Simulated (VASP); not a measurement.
```
CaMnS2
1.0
    1.90453     1.09958     6.12784
   -1.90453     1.09958     6.12784
    0.00000    -2.19916     6.12784
Ca Mn S
1 1 2
Direct
  0.00000   0.00000   0.00000
  0.50000   0.50000   0.50000
  0.24148   0.24148   0.24148
  0.75852   0.75852   0.75852
```

Level of theory: PBEsol GGA, VASP's PBE PAW potentials (set 64) (plane waves; VASP). Settings: 400 eV cut-off, 11×11×11 Γ-centred mesh, tetrahedra with Blöchl corrections, potentials Ca_sv Mn_pv S.

The cores are frozen, which limits the accuracy of field gradients. The run has a spin-polarised start. Other spin orders were not tried in this run.

Q: Give the principal components of the electric field gradient (V/Å²) and the asymmetry η at each nucleus.

A: 
| atom | Vxx | Vyy | Vzz | η |
|---|---|---|---|---|
| Ca1 | 1.3 | 1.3 | -2.6 | 0.00 |
| Mn2 | -3.0 | -3.0 | 6.0 | 0.00 |
| S3 | 5.3 | 5.3 | -10.7 | 0.00 |
| S4 | 5.3 | 5.3 | -10.7 | 0.00 |

The structure comes from a computed database's CaMnS2 entry (R-3m); how it stands against other phases isn't given here. It was relaxed first.
